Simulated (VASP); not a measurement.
# TiPb (Fm-3m) in VASP: a series of runs

TiPb is run at these levels: PBE; tasks: single point.

All numbers are computed with VASP 6.6.1; they aren't measurements. Logs are shortened: lines on timing, memory, paths and dates and some standing lists are left out, and cuts for length are marked.

## 1. The cell of the first run

Symmetry: Fm-3m, No. 225, cubic system. Conventional cell: a = 5.722 Å, b = 5.722 Å, c = 5.722 Å, α = 90.00°, β = 90.00°, γ = 90.00°. Ti (site symmetry m-3m) has 6 Pb at 2.86 Å within 3.8 Å. Within 3.8 Å of Pb (site symmetry m-3m) lie 6 Ti at 2.86 Å.

## 2. Single point, PBE

Contents of INCAR:

```
SYSTEM = TiPb
  PREC = Accurate
  ENCUT = 500
  EDIFF = 1E-6
  ISMEAR = 0
  SIGMA = 0.1
  LREAL = .False.
  LASPH = .True.
  NELM = 120
  ALGO = Normal
  ISIF = 2
  LWAVE = .False.
  LCHARG = .False.
  GGA = PE
  NBANDS = 20
  GGA_COMPAT = .False.
```

Contents of KPOINTS:

```
Automatic mesh
0
Gamma
  5 5 5
  0 0 0
```

Contents of POSCAR:

```
TiPb
1.0
    0.0000000000      2.8608367583      2.8608367583
    2.8608367583      0.0000000000      2.8608367583
    2.8608367583      2.8608367583      0.0000000000
Ti Pb
1 1
Direct
    0.0000000000      0.0000000000      0.0000000000
    0.5000000000      0.5000000000      0.5000000000
```

Potentials or basis: VASP PAW PBE potentials, release 64 (Ti_sv, Pb_d).

Started as:

```sh
$ cat potpaw_PBE.64/Ti_sv/POTCAR potpaw_PBE.64/Pb_d/POTCAR > POTCAR
$ mpirun -np 1 vasp_std > vasp.out
```

OUTCAR:

```text
SYSTEM = TiPb
   PREC = Accurate
   ENCUT = 500
   EDIFF = 1E-6
   ISMEAR = 0
   LREAL = .False.
   LASPH = .True.
   NELM = 120
   ISIF = 2
   GGA = PE

 ion  position               nearest neighbor table
   1  0.000  0.000  0.000-   2 2.86   2 2.86   2 2.86   2 2.86   2 2.86   2 2.86
   2  0.500  0.500  0.500-   1 2.86   1 2.86   1 2.86   1 2.86   1 2.86   1 2.86

  LATTYP: Found a face centered cubic cell.
 ALAT       =     5.7216735166

  Lattice vectors:

 A1 = (   0.0000000000,   2.8608367583,   2.8608367583)
 A2 = (   2.8608367583,   0.0000000000,   2.8608367583)
 A3 = (   2.8608367583,   2.8608367583,   0.0000000000)

Analysis of symmetry for initial positions (statically):
=====================================================================
 Subroutine PRICEL returns:
 Original cell was already a primitive cell.

 Routine SETGRP: Setting up the symmetry group for a
 face centered cubic supercell.

 Subroutine GETGRP returns: Found 48 space group operations
 (whereof 48 operations were pure point group operations)
 out of a pool of 48 trial point group operations.

The static configuration has the point symmetry O_h .

Analysis of symmetry for dynamics (positions and initial velocities):
=====================================================================
 Subroutine PRICEL returns:
 Original cell was already a primitive cell.

 Routine SETGRP: Setting up the symmetry group for a
 face centered cubic supercell.

 Subroutine GETGRP returns: Found 48 space group operations
 (whereof 48 operations were pure point group operations)
 out of a pool of 48 trial point group operations.

The dynamic configuration has the point symmetry O_h .

 Subroutine INISYM returns: Found 48 space group operations
 (whereof 48 operations are pure point group operations),
 and found     1 'primitive' translations

----------------------------------------------------------------------------------------

                                     Primitive cell

  volume of cell :      46.8284

  direct lattice vectors                    reciprocal lattice vectors
     0.000000000  2.860836758  2.860836758    -0.174774041  0.174774041  0.174774041
     2.860836758  0.000000000  2.860836758     0.174774041 -0.174774041  0.174774041
     2.860836758  2.860836758  0.000000000     0.174774041  0.174774041 -0.174774041

  length of vectors
     4.045834143  4.045834143  4.045834143     0.302717518  0.302717518  0.302717518

[... 63 lines left out ...]
   ENCUT  =  500.0 eV  36.75 Ry    6.06 a.u.   7.38  7.38  7.38*2*pi/ulx,y,z
   NELM   =    120;   NELMIN=  2; NELMDL= -5     # of ELM steps
   EDIFF  = 0.1E-05   stopping-criterion for ELM
   LREAL  =      F    real-space projection
   EDIFFG = 0.1E-04   stopping-criterion for IOM
   NSW    =      0    number of steps for IOM
   IBRION =     -1    ionic relax: 0-MD 1-quasi-New 2-CG
   NFREE  =      0    steps in history (QN), initial steepest desc. (CG)
   ISIF   =      2    stress and relaxation
   ISYM   =      2    0-nonsym 1-usesym 2-fastsym
   POTIM  = 0.5000    time-step for ionic-motion
   TEBEG  =    0.0;   TEEND  =   0.0 temperature during run
   PSTRESS=    0.0 pullay stress
   NELECT =      26.0000    total number of electrons
   NUPDOWN=      -1.0000    fix difference up-down
   EMIN   =  10.00;   EMAX   =-10.00  energy-range for DOS
   EFERMI =   0.00;   METHOD = LEGACY
   ISMEAR =     0;   SIGMA  =   0.10  broadening in eV -4-tet -1-fermi 0-gaus
   EFERMI_NEDOS =   21; number of points for ismear=-14 and -15
   IALGO  =     38    algorithm
   IMIX   =      4    mixing-type and parameters
     AMIX     =   0.40;   BMIX     =  1.00
     AMIX_MAG =   1.60;   BMIX_MAG =  1.00
  volume/ion in A,a.u.               =      23.41       158.01
  Fermi-wavevector in a.u.,A,eV,Ry     =   1.345539  2.542700 24.633001  1.810474
  Thomas-Fermi vector in A             =   2.473444
   LORBIT       =      0    0 simple, 1 ext, 2 COOP (PROOUT), +10 PAW based schemes
   GGA     = PE    functional components
   LHFCALC =     F    Hartree Fock is set to
   AEXX    =    0.0000 exact exchange contribution
   IVDW    =     0    specifies the selected vdW correction
   LEPSILON=     F    determine dielectric tensor
   LRPA    =     F    only Hartree local field effects (RPA)
 non-spin polarized calculation
 Gauss-broadening in eV      SIGMA  =   0.10
  energy-cutoff  :      500.00
  volume of cell :       46.83
 maximum number of plane-waves:      1243
 NGX is ok and might be reduce to    30
   NGX = 15   NGY = 15   NGZ = 15

 number of electron      25.9999996 magnetization

 Free energy of the ion-electron system (eV)
  ---------------------------------------------------
  ext. energy  EPLUGINS =         0.00000000
  ---------------------------------------------------
  free energy    TOTEN  =       -10.92349096 eV

  energy without entropy =      -10.91489386  energy(sigma->0) =      -10.91919241

 E-fermi :   7.7838     XC(G=0): -10.7318

 val. band max:        7.7084625393   @ k =   0.2000   0.2000   0.0000
 cond. band min:       7.8017073928   @ k =   0.4000   0.4000   0.0000
 fundamental gap:      0.0932448535
 Fermi energy:         7.7837520657

 k-point     1 :       0.0000    0.0000    0.0000
  band No.  band energies     occupation
      1     -49.6471      2.00000
      2     -25.9138      2.00000
      3     -25.9138      2.00000
      4     -25.9138      2.00000
      5      -8.8289      2.00000
      6      -8.8289      2.00000
[... 219 lines left out ...]
     19      15.1749      0.00000
     20      16.5431      0.00000

------------------------ aborting loop because EDIFF is reached ----------------------------------------

  FORCE on cell =-STRESS in cart. coord.  units (eV):
  Direction    XX          YY          ZZ          XY          YZ          ZX
  --------------------------------------------------------------------------------------
  -------------------------------------------------------------------------------------
  Total       -0.0121662     -0.0121662     -0.0121662      0.0000000      0.0000000      0.0000000
  in kB       -0.4162509     -0.4162509     -0.4162509      0.0000000      0.0000000      0.0000000
  external PRESSURE =      -0.4162509 kB  Pullay stress =       0.0000000 kB

 VOLUME and BASIS-vectors are now :
 -----------------------------------------------------------------------------
  energy-cutoff  :      500.00
  volume of cell :       46.83
      direct lattice vectors                 reciprocal lattice vectors
     0.000000000  2.860836758  2.860836758    -0.174774041  0.174774041  0.174774041
     2.860836758  0.000000000  2.860836758     0.174774041 -0.174774041  0.174774041
     2.860836758  2.860836758  0.000000000     0.174774041  0.174774041 -0.174774041

 POSITION                                       TOTAL-FORCE (eV/Angst)
 -----------------------------------------------------------------------------------
      0.00000      0.00000      0.00000        -0.000000     -0.000000     -0.000000
      2.86084      2.86084      2.86084         0.000000      0.000000      0.000000
 -----------------------------------------------------------------------------------
    total drift:                                0.000000      0.000000      0.000000

  FREE ENERGIE OF THE ION-ELECTRON SYSTEM (eV)
  ---------------------------------------------------
  free  energy   TOTEN  =       -10.9234909564 eV

  energy  without entropy=      -10.9148938564  energy(sigma->0) =      -10.91919241
```

Run time: 9.8 s. Hardware: 1 thread of AMD EPYC 7R43 (Zen 3), shared host; peak memory 0.14 GiB.

What came out:

| Item | Value |
| --- | --- |
| Free energy | -10.9235 eV |
| Pressure | 0.0 GPa |
| Band gap on the k mesh | zero (band 13 reaches 7.98 eV, above the bottom of band 14 at 7.71 eV) |

Levels at points of the mesh, in eV from the Fermi level:
```tsv
k point	band 10	band 11	band 12	band 13	band 14	band 15	band 16	band 17
(0.00, 0.00, 0.00)	-10.57	0.19	0.19	0.19	0.59	0.59	3.37	3.37
```

Caveat: the k points lie up to 0.38 Å⁻¹ apart; spin-orbit coupling is left out, which moves the levels of the heavy elements.

## 3. Single point, PBE

This run uses another cell than the first one, of 22.95 Å³/atom, 0.980 times its volume.

Contents of INCAR:

```
ALGO = Normal
EDIFF = 1E-6
ENCUT = 500
GGA = PE
GGA_COMPAT = F
ISIF = 2
ISMEAR = 0
LASPH = T
LCHARG = F
LREAL = F
LWAVE = F
NBANDS = 20
NELM = 120
PREC = Accurate
SIGMA = 0.1
```

Contents of KPOINTS:

```
k-points
0
Gamma
  5 5 5
```

Contents of POSCAR:

```
TiPb
1.0
    0.0000000000      2.8416359331      2.8416359331
    2.8416359331      0.0000000000      2.8416359331
    2.8416359331      2.8416359331      0.0000000000
Ti Pb
1 1
Direct
    0.0000000000      0.0000000000      0.0000000000
    0.5000000000      0.5000000000      0.5000000000
```

Potentials or basis: VASP PAW PBE potentials, release 64 (Ti_sv, Pb_d).

Started as:

```sh
$ cat potpaw_PBE.64/Ti_sv/POTCAR potpaw_PBE.64/Pb_d/POTCAR > POTCAR
$ mpirun -np 1 vasp_std > vasp.out
```

It took 11 s on 1 thread of AMD EPYC 7R43 (Zen 3), shared host; peak memory 0.14 GiB.

It converged, with:

```
Free energy            : -10.9191 eV
Pressure               : 1.5 GPa
Band gap on the k mesh : zero (band 13 reaches 8.21 eV, above the bottom of band 14 at 7.93 eV)
```

Levels at points of the mesh, in eV from the Fermi level:
| k point | band 9 | band 10 | band 11 | band 12 | band 13 | band 14 | band 15 | band 16 | band 17 | band 18 |
| --- | --- | --- | --- | --- | --- | --- | --- | --- | --- | --- |
| (0.00, 0.00, 0.00) | -16.54 | -10.68 | 0.20 | 0.20 | 0.20 | 0.62 | 0.62 | 3.45 | 3.45 | 3.45 |

Caveat: the k points lie up to 0.38 Å⁻¹ apart; spin-orbit coupling is left out, which moves the levels of the heavy elements.
